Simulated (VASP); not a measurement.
# Ca2SnPt2 (P1) in VASP: a series of runs

One crystal, Ca2SnPt2, is run at these levels: PBE; tasks: single point.

Program: VASP 6.6.1. These are calculated values, not measurements. Logs are shortened: lines on timing, memory, paths and dates and some standing lists are left out, and cuts for length are marked.

**1. The structure**

The typed cell holds 10 atoms: a = 5.626 Å, b = 5.756 Å, c = 8.131 Å, α = 82.62°, β = 79.16°, γ = 63.19°.

The cell was built by a generator and needn't be a form met in nature.

**2. Single point, PBE**

INCAR reads:

```
ALGO = Fast
EDIFF = 1E-6
ENCUT = 520
GGA = PE
ISIF = 2
ISMEAR = 0
LASPH = True
LCHARG = False
LREAL = False
LWAVE = False
NBANDS = 65
NELM = 100
PREC = Accurate
SIGMA = 0.1
```

KPOINTS reads:

```
k-points
0
Gamma
  3 3 2
```

POSCAR reads:

```
Ca2SnPt2
1.0
    4.8098680000      2.9176940000     -0.0378290000
    4.8836900000     -3.0437100000      0.1380840000
    1.5932290000      0.2194860000     -7.9700350000
Pt Sn Ca
4 2 4
Direct
    0.2602608719      0.0100485967      0.9967853519
    0.9720261057      0.7441177621      0.4898851738
    0.7289243050      0.9939414187      0.0283314853
    0.9969476728      0.2792455191      0.4961689384
    0.1351660353      0.8722000026      0.7418411173
    0.8744271040      0.1355668543      0.2686616697
    0.4673822300      0.2107158697      0.6501219741
    0.7570937724      0.5301230616      0.8723467855
    0.5370958818      0.7460181157      0.3220814420
    0.1957492530      0.4987166992      0.1652751585
```

Potentials or basis: VASP PAW PBE potentials, release 64 (Pt, Sn_d, Ca_sv).

Run with:

```console
cat potpaw_PBE.64/Pt/POTCAR potpaw_PBE.64/Sn_d/POTCAR potpaw_PBE.64/Ca_sv/POTCAR > POTCAR
mpirun -np 1 vasp_std > vasp.out
```

OUTCAR:

```text
EDIFF = 1E-6
   ENCUT = 520
   GGA = PE
   ISIF = 2
   ISMEAR = 0
   LASPH = True
   LREAL = False
   NELM = 100
   PREC = Accurate

 ion  position               nearest neighbor table
   1  0.260  0.010  0.997-   5 2.63   3 2.66   6 2.70   3 2.99   8 3.03   7 3.13  10 3.13   9 3.18
                            10 3.23   8 3.26
   2  0.972  0.744  0.490-   4 2.61   6 2.61   5 2.70  10 2.94   9 3.01   7 3.10   4 3.15   9 3.22

   3  0.729  0.994  0.028-   6 2.60   1 2.66   5 2.85   9 2.91   1 2.99   8 3.03  10 3.13  10 3.22
                             8 3.24
   4  0.997  0.279  0.496-   6 2.44   2 2.61   5 2.80   7 2.98  10 3.06   2 3.15   9 3.17   7 3.18
                             8 3.33
   5  0.135  0.872  0.742-   1 2.63   2 2.70   4 2.80   3 2.85   7 3.20   8 3.45   8 3.45
   6  0.874  0.136  0.269-   4 2.44   3 2.60   2 2.61   1 2.70   9 3.19  10 3.28  10 3.41   7 3.44
                             9 3.45
   7  0.467  0.211  0.650-   4 2.98   2 3.10   1 3.13   4 3.18   5 3.20   6 3.44
   8  0.757  0.530  0.872-   1 3.03   3 3.03   3 3.24   1 3.26   4 3.33   5 3.45   5 3.45
   9  0.537  0.746  0.322-   3 2.91   2 3.01   4 3.17   1 3.18   6 3.19   2 3.22   6 3.45
  10  0.196  0.499  0.165-   2 2.94   4 3.06   3 3.13   1 3.13   3 3.22   1 3.23   6 3.28   6 3.41

  Warning from LATTYP: Got some problem with cell dimensions!
  Tried to take original basis but could not verify dimensions!
  LATTYP: Found a triclinic cell.
 ALAT       =    15.7305089268
 B/A-ratio  =     0.9389264618
 C/A-ratio  =     1.2003294078
 COS(alpha) =     0.0012054638
 COS(beta)  =     0.6343772788
 COS(gamma) =     0.7719997371

  Lattice vectors:

 A1 = (  12.9840190000,  -3.3892120000,   8.2083740000)
 A2 = (  14.5034260000,   2.7916780000,   0.0624260000)
 A3 = (   1.7710540000,  -9.4440860000,  16.2540670000)

Analysis of symmetry for initial positions (statically):
=====================================================================
 Subroutine PRICEL returns:
 Original cell was already a primitive cell.

 Routine SETGRP: Setting up the symmetry group for a
 triclinic supercell.

 Subroutine GETGRP returns: Found  1 space group operations
 (whereof  1 operations were pure point group operations)
 out of a pool of  2 trial point group operations.

The static configuration has the point symmetry C_1 .

Analysis of symmetry for dynamics (positions and initial velocities):
=====================================================================
 Subroutine PRICEL returns:
 Original cell was already a primitive cell.

 Routine SETGRP: Setting up the symmetry group for a
 triclinic supercell.

 Subroutine GETGRP returns: Found  1 space group operations
 (whereof  1 operations were pure point group operations)
 out of a pool of  2 trial point group operations.

The dynamic configuration has the point symmetry C_1 .

 Subroutine INISYM returns: Found  1 space group operations
 (whereof  1 operations are pure point group operations),
 and found     1 'primitive' translations

----------------------------------------------------------------------------------------

                                     Primitive cell

  volume of cell :     230.5181

  direct lattice vectors                    reciprocal lattice vectors
     4.809868000  2.917694000 -0.037829000     0.105103097  0.169805222  0.025686609
     4.883690000 -3.043710000  0.138084000     0.100841621 -0.166037043  0.015586003
     1.593229000  0.219486000 -7.970035000     0.001248259 -0.003682621 -0.125321849

  length of vectors
     5.625762125  5.756185001  8.130683283     0.201346160  0.194885237  0.125382158

  position of ions in fractional coordinates (direct lattice)
     0.260260872  0.010048597  0.996785352
     0.972026106  0.744117762  0.489885174
     0.728924305  0.993941419  0.028331485
     0.996947673  0.279245519  0.496168938
     0.135166035  0.872200003  0.741841117
     0.874427104  0.135566854  0.268661670
     0.467382230  0.210715870  0.650121974
     0.757093772  0.530123062  0.872346785
     0.537095882  0.746018116  0.322081442
     0.195749253  0.498716699  0.165275159

  ion indices of the primitive-cell ions
   primitive index   ion index
                 1           1
                 2           2
                 3           3
                 4           4
                 5           5
                 6           6
                 7           7
                 8           8
                 9           9
                10          10

----------------------------------------------------------------------------------------

 KPOINTS: k-points

Automatic generation of k-mesh.
 Grid dimensions read from file:
 generate k-points for:    3    3    2

 Generating k-lattice:

  Cartesian coordinates                     Fractional coordinates (reciprocal lattice)
     0.035034366  0.056601741  0.008562203     0.333333333  0.000000000  0.000000000
     0.033613874 -0.055345681  0.005195334    -0.000000000  0.333333333 -0.000000000
     0.000624130 -0.001841311 -0.062660924    -0.000000000 -0.000000000  0.500000000

  Length of vectors
     0.067115387  0.064961746  0.062691079

  Shift w.r.t. Gamma in fractional coordinates (k-lattice)
     0.000000000  0.000000000  0.000000000

 Subroutine IBZKPT returns following result:
 ===========================================

 Found     10 irreducible k-points:

 Following reciprocal coordinates:
            Coordinates               Weight
  0.000000  0.000000  0.000000      1.000000
  0.333333  0.000000  0.000000      2.000000
  0.000000  0.333333 -0.000000      2.000000
  0.333333  0.333333  0.000000      2.000000
 -0.333333  0.333333 -0.000000      2.000000
 -0.000000  0.000000  0.500000      1.000000
  0.333333  0.000000  0.500000      2.000000
  0.000000  0.333333  0.500000      2.000000
  0.333333  0.333333  0.500000      2.000000
 -0.333333  0.333333  0.500000      2.000000
   k-points           NKPTS =     10   k-points in BZ     NKDIM =     10   number of bands    NBANDS=     65
   number of dos      NEDOS =    301   number of ions     NIONS =     10
   total plane-waves  NPLWV = 120960
   dimension x,y,z NGX =    42 NGY =   48 NGZ =   60
   dimension x,y,z NGXF=    84 NGYF=   96 NGZF=  120
   ions per type =               4   2   4
   NGX,Y,Z   is equivalent  to a cutoff of  12.41, 13.86, 12.27 a.u.
   NGXF,Y,Z  is equivalent  to a cutoff of  24.82, 27.73, 24.54 a.u.
 SYSTEM =  unknown system
   PREC   = accura    normal or accurate (medium, high low for compatibility)
   ISTART =      0    job   : 0-new  1-cont  2-samecut
   ICHARG =      2    charge: 1-file 2-atom 10-const
   ISPIN  =      1    spin polarized calculation?
   LNONCOLLINEAR =      F non collinear calculations
   LSORBIT =      F    spin-orbit coupling
   LASPH  =      T    aspherical Exc in radial PAW
   ENCUT  =  520.0 eV  38.22 Ry    6.18 a.u.  10.46 10.70 15.12*2*pi/ulx,y,z
   NELM   =    100;   NELMIN=  2; NELMDL= -5     # of ELM steps
   EDIFF  = 0.1E-05   stopping-criterion for ELM
   LREAL  =      F    real-space projection
   EDIFFG = 0.1E-04   stopping-criterion for IOM
   NSW    =      0    number of steps for IOM
   IBRION =     -1    ionic relax: 0-MD 1-quasi-New 2-CG
   NFREE  =      0    steps in history (QN), initial steepest desc. (CG)
   ISIF   =      2    stress and relaxation
   ISYM   =      2    0-nonsym 1-usesym 2-fastsym
   POTIM  = 0.5000    time-step for ionic-motion
   TEBEG  =    0.0;   TEEND  =   0.0 temperature during run
   PSTRESS=    0.0 pullay stress
   NELECT =     108.0000    total number of electrons
   NUPDOWN=      -1.0000    fix difference up-down
   EMIN   =  10.00;   EMAX   =-10.00  energy-range for DOS
   EFERMI =   0.00;   METHOD = LEGACY
   ISMEAR =     0;   SIGMA  =   0.10  broadening in eV -4-tet -1-fermi 0-gaus
   EFERMI_NEDOS =   21; number of points for ismear=-14 and -15
   IALGO  =     68    algorithm
   IMIX   =      4    mixing-type and parameters
     AMIX     =   0.40;   BMIX     =  1.00
     AMIX_MAG =   1.60;   BMIX_MAG =  1.00
  volume/ion in A,a.u.               =      23.05       155.56
  Fermi-wavevector in a.u.,A,eV,Ry     =   1.271494  2.402776 21.996506  1.616698
  Thomas-Fermi vector in A             =   2.404424
   LORBIT       =      0    0 simple, 1 ext, 2 COOP (PROOUT), +10 PAW based schemes
   GGA     = PE    functional components
   LHFCALC =     F    Hartree Fock is set to
   AEXX    =    0.0000 exact exchange contribution
   IVDW    =     0    specifies the selected vdW correction
   LEPSILON=     F    determine dielectric tensor
   LRPA    =     F    only Hartree local field effects (RPA)
 non-spin polarized calculation
 RMM-DIIS sequential band-by-band and
 Gauss-broadening in eV      SIGMA  =   0.10
  energy-cutoff  :      520.00
  volume of cell :      230.52
 maximum number of plane-waves:      6219
 NGX is ok and might be reduce to    42
   NGX = 21   NGY = 21   NGZ = 31

 number of electron     108.0000002 magnetization

 Free energy of the ion-electron system (eV)
  ---------------------------------------------------
  ext. energy  EPLUGINS =         0.00000000
  ---------------------------------------------------
  free energy    TOTEN  =       -48.05970271 eV

  energy without entropy =      -48.03740761  energy(sigma->0) =      -48.04855516

 E-fermi :   6.4466     XC(G=0): -10.4192

 val. band max:        6.4098523700   @ k =   0.0000   0.0000   0.0000
 cond. band min:       6.4682407950   @ k =   0.3333   0.3333   0.5000
 fundamental gap:      0.0583884250
 Fermi energy:         6.4466009734

 k-point     1 :       0.0000    0.0000    0.0000
  band No.  band energies     occupation
      1     -34.7059      2.00000
      2     -34.6468      2.00000
      3     -34.5282      2.00000
      4     -34.4868      2.00000
      5     -15.8240      2.00000
      6     -15.7543      2.00000
[... 669 lines left out ...]
     64       9.5691      0.00000
     65      10.0569      0.00000

------------------------ aborting loop because EDIFF is reached ----------------------------------------

  FORCE on cell =-STRESS in cart. coord.  units (eV):
  Direction    XX          YY          ZZ          XY          YZ          ZX
  --------------------------------------------------------------------------------------
  -------------------------------------------------------------------------------------
  Total        8.0138193     -0.6425951      7.4122148      1.6863867      1.4553080     -5.1163931
  in kB       55.6987010     -4.4662493     51.5173504     11.7209468     10.1148734    -35.5606285
  external PRESSURE =      34.2499341 kB  Pullay stress =       0.0000000 kB

 VOLUME and BASIS-vectors are now :
 -----------------------------------------------------------------------------
  energy-cutoff  :      520.00
  volume of cell :      230.52
      direct lattice vectors                 reciprocal lattice vectors
     4.809868000  2.917694000 -0.037829000     0.105103097  0.169805222  0.025686609
     4.883690000 -3.043710000  0.138084000     0.100841621 -0.166037043  0.015586003
     1.593229000  0.219486000 -7.970035000     0.001248259 -0.003682621 -0.125321849

 POSITION                                       TOTAL-FORCE (eV/Angst)
 -----------------------------------------------------------------------------------
      2.88900      0.94756     -7.95287        -0.031897      0.134140     -0.424991
      9.08986      0.67872     -3.83842         0.308699      0.540607     -0.732157
      8.40527     -0.89227     -0.11613         0.159677     -0.162430      1.301373
      6.94945      2.16775     -3.95364         0.774895      0.003456     -2.027302
      6.09161     -2.09753     -5.79718        -0.484119     -0.078838     -0.117007
      5.29598      2.19765     -2.15560        -1.375823     -0.427002      1.888431
      4.31291      0.86501     -5.17008         0.425301      0.089035     -0.106183
      7.62033      0.78689     -6.90807         0.061973      0.308005      0.469915
      6.73983     -0.63289     -2.48431         0.320159     -0.915096     -0.784098
      3.64043     -0.91054     -1.25579        -0.158866      0.508124      0.532020
 -----------------------------------------------------------------------------------
    total drift:                               -0.000103     -0.000299      0.000509

  FREE ENERGIE OF THE ION-ELECTRON SYSTEM (eV)
  ---------------------------------------------------
  free  energy   TOTEN  =       -48.0597027060 eV

  energy  without entropy=      -48.0374076063  energy(sigma->0) =      -48.04855516
```

It took 7.1 min on 1 thread of Intel Xeon Platinum 8488C (Sapphire Rapids), shared host; peak memory 0.42 GiB.

What came out:

```
Free energy            : -48.0597 eV
Pressure               : 3.4 GPa
Largest force          : 2.375 eV/Å
Band gap on the k mesh : none (metal or under the smearing width)
```

Forces in eV/Å, atoms in the order of the input:
```
Pt  -0.032  0.134 -0.425
Pt   0.309  0.541 -0.732
Pt   0.160 -0.162  1.301
Pt   0.775  0.003 -2.027
Sn  -0.484 -0.079 -0.117
Sn  -1.376 -0.427  1.888
Ca   0.425  0.089 -0.106
Ca   0.062  0.308  0.470
Ca   0.320 -0.915 -0.784
Ca  -0.159  0.508  0.532
```

Caveat: the k mesh is coarse (spacing up to 0.42 Å⁻¹), so the values aren't converged; forces of over 1 eV/Å show positions far from the minimum, so gaps and moduli don't describe the material at rest.

[end of part 1 of 2]
